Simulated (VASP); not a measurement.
Consider the following.

```yaml
crystal:
  lattice:
    - [0.00000, 2.40880, 2.40880]
    - [2.40880, 0.00000, 2.40880]
    - [2.40880, 2.40880, 0.00000]
  atoms:
    - { symbol: Er, position: [0.00000, 0.00000, 0.00000] }
    - { symbol: N, position: [0.50000, 0.50000, 0.50000] }
```

The numbers are results of PBE GGA, VASP's PBE PAW potentials (set 64) (plane waves; VASP), not measurements. Settings: 375 eV cut-off, 9×9×9 Γ-centred mesh, Gaussian smearing of 0.050 eV, potentials Er_3 N.

The 4f electrons are frozen in the core of the lanthanide potential, so 4f levels, which can set the real gap, and their magnetism are missing. At this cut-off the stress carries a Pulay error, which pulls relaxed volumes low.

Q: Predict the energy per atom (σ→0), pressure.

A: 
```json
{
 "energy per atom (σ→0)": "-8.198 eV/atom",
 "pressure": "-1.41 GPa"
}
```

The structure comes from a computed database's ErN entry (Fm-3m); how it stands against other phases isn't given here. The cell was not relaxed at this level. The run is one of a series of settings (ENCUT = 375 against the base run), some of them coarse on purpose.
